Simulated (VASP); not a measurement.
# YSiNi (Pnma) in VASP: single point with r2SCAN

Aim: the single point of YSiNi with r2SCAN.

Everything below comes from runs of VASP 6.6.1. Logs are shortened: lines on timing, memory, paths and dates and some standing lists are left out, and cuts for length are marked.

## 1. The cell of the first run

It takes space group Pnma (No. 62, orthorhombic). The conventional cell has a = 6.718 Å, b = 4.233 Å, c = 7.297 Å, α = 90.00°, β = 90.00°, γ = 90.00°. Y (site symmetry m) has 6 Si at 2.75 to 3.66 Å and 6 Ni at 2.89 to 3.22 Å and 4 Y at 3.39 to 3.51 Å within 3.7 Å. Ni (site symmetry m) has 4 Si at 2.45 to 2.58 Å and 6 Y at 2.89 to 3.22 Å and 2 Ni at 2.98 Å within 3.3 Å. Within 3.2 Å of Si (site symmetry m) lie 4 Ni at 2.45 to 2.58 Å and 5 Y at 2.75 to 2.93 Å.

## 2. Single point, r2SCAN

File POSCAR:

```
YSiNi
1.0
    6.7176870000      0.0000000000      0.0000000000
    0.0000000000      4.2327750000      0.0000000000
    0.0000000000      0.0000000000      7.2967980000
Y Ni Si
4 4 4
Direct
    0.0212000000      0.2500000000      0.1803000000
    0.4788000000      0.7500000000      0.6803000000
    0.5212000000      0.2500000000      0.3197000000
    0.9788000000      0.7500000000      0.8197000000
    0.1420000000      0.2500000000      0.5609000000
    0.3580000000      0.7500000000      0.0609000000
    0.6420000000      0.2500000000      0.9391000000
    0.8580000000      0.7500000000      0.4391000000
    0.7651000000      0.2500000000      0.6229000000
    0.7349000000      0.7500000000      0.1229000000
    0.2651000000      0.2500000000      0.8771000000
    0.2349000000      0.7500000000      0.3771000000
```

File INCAR.step1:

```
ALGO     = Normal         # electronic algorithm
EDIFF    = 1E-5           # SCF threshold, eV
ENCUT    = 660            # plane-wave cutoff, eV
GGA      = PE             # functional
GGA_COMPAT= False        
ISMEAR   = -1             # smearing method
KPAR     = 4            
LASPH    = True           # aspherical terms in the spheres
LCHARG   = False          # write CHGCAR
LREAL    = False          # projectors in reciprocal space
LWAVE    = True           # write WAVECAR
NBANDS   = 62             # bands
NELM     = 120            # most SCF steps
PREC     = Accurate       # precision mode
SIGMA    = 0.1            # smearing width, eV
```

File INCAR.step2:

```
ALGO     = Normal         # electronic algorithm
EDIFF    = 1E-6           # SCF threshold, eV
ENCUT    = 660            # plane-wave cutoff, eV
GGA_COMPAT= False        
ISIF     = 2              # what is computed and relaxed
ISMEAR   = -1             # smearing method
ISTART   = 1            
KPAR     = 4            
LASPH    = True           # aspherical terms in the spheres
LCHARG   = False          # write CHGCAR
LMIXTAU  = True         
LREAL    = False          # projectors in reciprocal space
LWAVE    = False          # write WAVECAR
METAGGA  = R2SCAN         # meta-GGA
NBANDS   = 62             # bands
NELM     = 120            # most SCF steps
PREC     = Accurate       # precision mode
SIGMA    = 0.1            # smearing width, eV
```

File KPOINTS:

```
k-points
0
Gamma
  5 8 5
```

Potentials or basis: VASP PAW PBE potentials, release 64 (Y_sv, Ni, Si).

Command:

```sh
$ cat potpaw_PBE.64/Y_sv/POTCAR potpaw_PBE.64/Ni/POTCAR potpaw_PBE.64/Si/POTCAR > POTCAR
$ cp INCAR.step1 INCAR
$ mpirun -np 4 vasp_std > vasp.out
$ cp INCAR.step2 INCAR
$ mpirun -np 4 vasp_std > vasp.out
```

OUTCAR:

```text
EDIFF = 1E-6
   ENCUT = 660
   ISIF = 2
   ISMEAR = -1
   ISTART = 1
   LASPH = True
   LREAL = False
   METAGGA = R2SCAN
   NELM = 120
   PREC = Accurate

 ion  position               nearest neighbor table
   1  0.021  0.250  0.180-  11 2.75  10 2.89  10 2.89   5 2.89  12 2.93  12 2.93   8 3.04   8 3.04
                             7 3.10   6 3.22   6 3.22   4 3.39   4 3.39   3 3.51   3 3.51   9 3.66
   2  0.479  0.750  0.680-  12 2.75   9 2.89   9 2.89   6 2.89  11 2.93  11 2.93   7 3.04   7 3.04
                             8 3.10   5 3.22   5 3.22   3 3.39   3 3.39   4 3.51   4 3.51  10 3.66
   3  0.521  0.250  0.320-   9 2.75  12 2.89  12 2.89   7 2.89  10 2.93  10 2.93   6 3.04   6 3.04
                             5 3.10   8 3.22   8 3.22   2 3.39   2 3.39   1 3.51   1 3.51  11 3.66
   4  0.979  0.750  0.820-  10 2.75  11 2.89  11 2.89   8 2.89   9 2.93   9 2.93   5 3.04   5 3.04
                             6 3.10   7 3.22   7 3.22   1 3.39   1 3.39   2 3.51   2 3.51  12 3.66
   5  0.142  0.250  0.561-  11 2.45   9 2.57  12 2.58  12 2.58   1 2.89   8 2.98   8 2.98   4 3.04
                             4 3.04   3 3.10   2 3.22   2 3.22
   6  0.358  0.750  0.061-  12 2.45  10 2.57  11 2.58  11 2.58   2 2.89   7 2.98   7 2.98   3 3.04
                             3 3.04   4 3.10   1 3.22   1 3.22
   7  0.642  0.250  0.939-   9 2.45  11 2.57  10 2.58  10 2.58   3 2.89   6 2.98   6 2.98   2 3.04
                             2 3.04   1 3.10   4 3.22   4 3.22
   8  0.858  0.750  0.439-  10 2.45  12 2.57   9 2.58   9 2.58   4 2.89   5 2.98   5 2.98   1 3.04
                             1 3.04   2 3.10   3 3.22   3 3.22
   9  0.765  0.250  0.623-   7 2.45   5 2.57   8 2.58   8 2.58   3 2.75   2 2.89   2 2.89   4 2.93
                             4 2.93   1 3.66
  10  0.735  0.750  0.123-   8 2.45   6 2.57   7 2.58   7 2.58   4 2.75   1 2.89   1 2.89   3 2.93
                             3 2.93   2 3.66
  11  0.265  0.250  0.877-   5 2.45   7 2.57   6 2.58   6 2.58   1 2.75   4 2.89   4 2.89   2 2.93
                             2 2.93   3 3.66
  12  0.235  0.750  0.377-   6 2.45   8 2.57   5 2.58   5 2.58   2 2.75   3 2.89   3 2.89   1 2.93
                             1 2.93   4 3.66

  LATTYP: Found a simple orthorhombic cell.
 ALAT       =     4.2327750000
 B/A-ratio  =     1.5870645144
 C/A-ratio  =     1.7238804330

  Lattice vectors:

 A1 = (   0.0000000000,  -4.2327750000,   0.0000000000)
 A2 = (   6.7176870000,   0.0000000000,   0.0000000000)
 A3 = (   0.0000000000,   0.0000000000,   7.2967980000)

Analysis of symmetry for initial positions (statically):
=====================================================================
 Subroutine PRICEL returns:
 Original cell was already a primitive cell.

 Routine SETGRP: Setting up the symmetry group for a
 simple orthorhombic supercell.

 Subroutine GETGRP returns: Found  8 space group operations
 (whereof  2 operations were pure point group operations)
 out of a pool of  8 trial point group operations.

The static configuration has the point symmetry S_2 .
 The point group associated with its full space group is D_2h.

Analysis of symmetry for dynamics (positions and initial velocities):
=====================================================================
 Subroutine PRICEL returns:
 Original cell was already a primitive cell.

 Routine SETGRP: Setting up the symmetry group for a
 simple orthorhombic supercell.

 Subroutine GETGRP returns: Found  8 space group operations
 (whereof  2 operations were pure point group operations)
 out of a pool of  8 trial point group operations.

The dynamic configuration has the point symmetry S_2 .
 The point group associated with its full space group is D_2h.

 Subroutine INISYM returns: Found  8 space group operations
 (whereof  2 operations are pure point group operations),
 and found     1 'primitive' translations

----------------------------------------------------------------------------------------

                                     Primitive cell

  volume of cell :     207.4805

  direct lattice vectors                    reciprocal lattice vectors
     6.717687000  0.000000000  0.000000000     0.148860761  0.000000000  0.000000000
     0.000000000  4.232775000  0.000000000     0.000000000  0.236251632  0.000000000
     0.000000000  0.000000000  7.296798000     0.000000000  0.000000000  0.137046414

  length of vectors
     6.717687000  4.232775000  7.296798000     0.148860761  0.236251632  0.137046414

  position of ions in fractional coordinates (direct lattice)
     0.021200000  0.250000000  0.180300000
     0.478800000  0.750000000  0.680300000
     0.521200000  0.250000000  0.319700000
     0.978800000  0.750000000  0.819700000
     0.142000000  0.250000000  0.560900000
     0.358000000  0.750000000  0.060900000
     0.642000000  0.250000000  0.939100000
     0.858000000  0.750000000  0.439100000
     0.765100000  0.250000000  0.622900000
     0.734900000  0.750000000  0.122900000
     0.265100000  0.250000000  0.877100000
     0.234900000  0.750000000  0.377100000

  ion indices of the primitive-cell ions
   primitive index   ion index
                 1           1
                 2           2
                 3           3
                 4           4
                 5           5
                 6           6
                 7           7
                 8           8
                 9           9
                10          10
                11          11
                12          12

----------------------------------------------------------------------------------------

 KPOINTS: k-points

Automatic generation of k-mesh.
 Grid dimensions read from file:
 generate k-points for:    5    8    5

 Generating k-lattice:

  Cartesian coordinates                     Fractional coordinates (reciprocal lattice)
     0.029772152  0.000000000  0.000000000     0.200000000  0.000000000  0.000000000
     0.000000000  0.029531454  0.000000000     0.000000000  0.125000000  0.000000000
     0.000000000  0.000000000  0.027409283     0.000000000  0.000000000  0.200000000

  Length of vectors
     0.029772152  0.029531454  0.027409283

  Shift w.r.t. Gamma in fractional coordinates (k-lattice)
     0.000000000  0.000000000  0.000000000

 Subroutine IBZKPT returns following result:
 ===========================================

 Found     45 irreducible k-points:

 Following reciprocal coordinates:
            Coordinates               Weight
  0.000000  0.000000  0.000000      1.000000
  0.200000  0.000000  0.000000      2.000000
  0.400000  0.000000  0.000000      2.000000
  0.000000  0.125000  0.000000      2.000000
  0.200000  0.125000  0.000000      4.000000
  0.400000  0.125000  0.000000      4.000000
[... 16 lines left out ...]
  0.200000  0.250000  0.200000      8.000000
  0.400000  0.250000  0.200000      8.000000
 [... further k-points ...]
   k-points           NKPTS =     45   k-points in BZ     NKDIM =     45   number of bands    NBANDS=     62
   number of dos      NEDOS =    301   number of ions     NIONS =     12
   total plane-waves  NPLWV = 129024
   dimension x,y,z NGX =    56 NGY =   36 NGZ =   64
   dimension x,y,z NGXF=   112 NGYF=   72 NGZF=  128
   ions per type =               4   4   4
   NGX,Y,Z   is equivalent  to a cutoff of  13.86, 14.14, 14.58 a.u.
   NGXF,Y,Z  is equivalent  to a cutoff of  27.72, 28.28, 29.16 a.u.
 SYSTEM =  unknown system
   PREC   = accura    normal or accurate (medium, high low for compatibility)
   ISTART =      1    job   : 0-new  1-cont  2-samecut
   ICHARG =      0    charge: 1-file 2-atom 10-const
   ISPIN  =      1    spin polarized calculation?
   LNONCOLLINEAR =      F non collinear calculations
   LSORBIT =      F    spin-orbit coupling
   LASPH  =      T    aspherical Exc in radial PAW
   ENCUT  =  660.0 eV  48.51 Ry    6.96 a.u.  14.07  8.87 15.28*2*pi/ulx,y,z
   NELM   =    120;   NELMIN=  2; NELMDL=  0     # of ELM steps
   EDIFF  = 0.1E-05   stopping-criterion for ELM
   LREAL  =      F    real-space projection
   EDIFFG = 0.1E-04   stopping-criterion for IOM
   NSW    =      0    number of steps for IOM
   IBRION =     -1    ionic relax: 0-MD 1-quasi-New 2-CG
   NFREE  =      0    steps in history (QN), initial steepest desc. (CG)
   ISIF   =      2    stress and relaxation
   ISYM   =      2    0-nonsym 1-usesym 2-fastsym
   POTIM  = 0.5000    time-step for ionic-motion
   TEBEG  =    0.0;   TEEND  =   0.0 temperature during run
   PSTRESS=    0.0 pullay stress
   NELECT =     100.0000    total number of electrons
   NUPDOWN=      -1.0000    fix difference up-down
   EMIN   =  10.00;   EMAX   =-10.00  energy-range for DOS
   EFERMI =   0.00;   METHOD = LEGACY
   ISMEAR =    -1;   SIGMA  =   0.10  broadening in eV -4-tet -1-fermi 0-gaus
   EFERMI_NEDOS =   21; number of points for ismear=-14 and -15
   IALGO  =     38    algorithm
   IMIX   =      4    mixing-type and parameters
     AMIX     =   0.40;   BMIX     =  1.00
     AMIX_MAG =   1.60;   BMIX_MAG =  1.00
  volume/ion in A,a.u.               =      17.29       116.68
  Fermi-wavevector in a.u.,A,eV,Ry     =   1.283559  2.425574 22.415911  1.647523
  Thomas-Fermi vector in A             =   2.415804
   LORBIT       =      0    0 simple, 1 ext, 2 COOP (PROOUT), +10 PAW based schemes
   METAGGA = R2SCAN    functional components
   LHFCALC =     F    Hartree Fock is set to
   AEXX    =    0.0000 exact exchange contribution
   IVDW    =     0    specifies the selected vdW correction
   LEPSILON=     F    determine dielectric tensor
   LRPA    =     F    only Hartree local field effects (RPA)
 non-spin polarized calculation
  energy-cutoff  :      660.00
  volume of cell :      207.48
 maximum number of plane-waves:      8012
   NGX = 29   NGY = 17   NGZ = 31

 number of electron     100.0000005 magnetization

 Free energy of the ion-electron system (eV)
  ---------------------------------------------------
  ext. energy  EPLUGINS =         0.00000000
  ---------------------------------------------------
  free energy    TOTEN  =      -172.31671516 eV

  energy without entropy =     -171.98666172  energy(sigma->0) =     -172.15168844

 E-fermi :   6.3912     XC(G=0): -11.8999

 val. band max:        6.3873974978   @ k =   0.0000   0.0000   0.0000
 cond. band min:       6.3935108389   @ k =   0.2000   0.2500   0.0000
 fundamental gap:      0.0061133411
 Fermi energy:         6.3911677809

 k-point     1 :       0.0000    0.0000    0.0000
  band No.  band energies     occupation
      1     -37.0407      2.00000
      2     -37.0085      2.00000
      3     -36.9918      2.00000
      4     -36.9606      2.00000
      5     -16.7364      2.00000
      6     -16.6559      2.00000
[... 1549 lines left out ...]
     61      10.2363      0.00000
     62      10.5396      0.00000

 [... further k-points ...]

------------------------ aborting loop because EDIFF is reached ----------------------------------------

  FORCE on cell =-STRESS in cart. coord.  units (eV):
  Direction    XX          YY          ZZ          XY          YZ          ZX
  --------------------------------------------------------------------------------------
  -------------------------------------------------------------------------------------
  Total        1.2125371     -8.4931839      2.5018516      0.0000000      0.0000000      0.0000000
  in kB        9.3632876    -65.5848968     19.3194542      0.0000000      0.0000000      0.0000000
  external PRESSURE =     -12.3007183 kB  Pullay stress =       0.0000000 kB

 VOLUME and BASIS-vectors are now :
 -----------------------------------------------------------------------------
  energy-cutoff  :      660.00
  volume of cell :      207.48
      direct lattice vectors                 reciprocal lattice vectors
     6.717687000  0.000000000  0.000000000     0.148860761  0.000000000  0.000000000
     0.000000000  4.232775000  0.000000000     0.000000000  0.236251632  0.000000000
     0.000000000  0.000000000  7.296798000     0.000000000  0.000000000  0.137046414

 POSITION                                       TOTAL-FORCE (eV/Angst)
 -----------------------------------------------------------------------------------
      0.14241      1.05819      1.31561        -0.435193     -0.000000      1.202783
      3.21643      3.17458      4.96401         0.435193     -0.000000      1.202783
      3.50126      1.05819      2.33279        -0.435193      0.000000     -1.202783
      6.57527      3.17458      5.98119         0.435193     -0.000000     -1.202783
      0.95391      1.05819      4.09277        -0.041842      0.000000     -0.115535
      2.40493      3.17458      0.44437         0.041842     -0.000000     -0.115535
      4.31276      1.05819      6.85242        -0.041842     -0.000000      0.115535
      5.76378      3.17458      3.20402         0.041842     -0.000000      0.115535
      5.13970      1.05819      4.54518         1.694610      0.000000     -0.159365
      4.93683      3.17458      0.89678        -1.694610     -0.000000     -0.159365
      1.78086      1.05819      6.40002         1.694610     -0.000000      0.159365
      1.57798      3.17458      2.75162        -1.694610      0.000000      0.159365
 -----------------------------------------------------------------------------------
    total drift:                               -0.000000     -0.000000      0.000000

  FREE ENERGIE OF THE ION-ELECTRON SYSTEM (eV)
  ---------------------------------------------------
  free  energy   TOTEN  =      -172.3167151561 eV

  energy  without entropy=     -171.9866617193  energy(sigma->0) =     -172.15168844
```

It took 9.7 min on 4 MPI ranks of Intel Xeon 6975P-C (Granite Rapids), shared host; peak memory 0.85 GiB.

Results:

| Item | Value |
| --- | --- |
| Free energy | -172.3167 eV |
| Pressure | -1.2 GPa |
| Largest force | 1.702 eV/Å |
| Band gap on the k mesh | zero (bands 50 and 51 overlap by 0.62 eV) |

Forces on the atoms (eV/Å):
```
Y   -0.435  0.000  1.203
Y    0.435  0.000  1.203
Y   -0.435  0.000 -1.203
Y    0.435  0.000 -1.203
Ni  -0.042  0.000 -0.116
Ni   0.042  0.000 -0.116
Ni  -0.042  0.000  0.116
Ni   0.042  0.000  0.116
Si   1.695  0.000 -0.159
Si  -1.695  0.000 -0.159
Si   1.695  0.000  0.159
Si  -1.695  0.000  0.159
```

Stress tensor (GPa, compression positive):
```
 0.94  0.00  0.00
 0.00 -6.56  0.00
 0.00  0.00  1.93
```

Levels at points of the mesh, in eV from the Fermi level:
```csv
k point,band 48,band 49,band 50,band 51,band 52,band 53
"(0.00, 0.00, 0.00)",-0.26,0.00,0.02,0.35,0.66,1.21
"(0.00, 0.50, 0.00)",-1.13,-0.52,-0.52,0.11,0.11,1.55
```

Caveat: the PAW data sets were made with another functional, which shifts forces and pressure a little. Spin polarisation is off, so any magnetic state and its effect on volume and gap are missing.
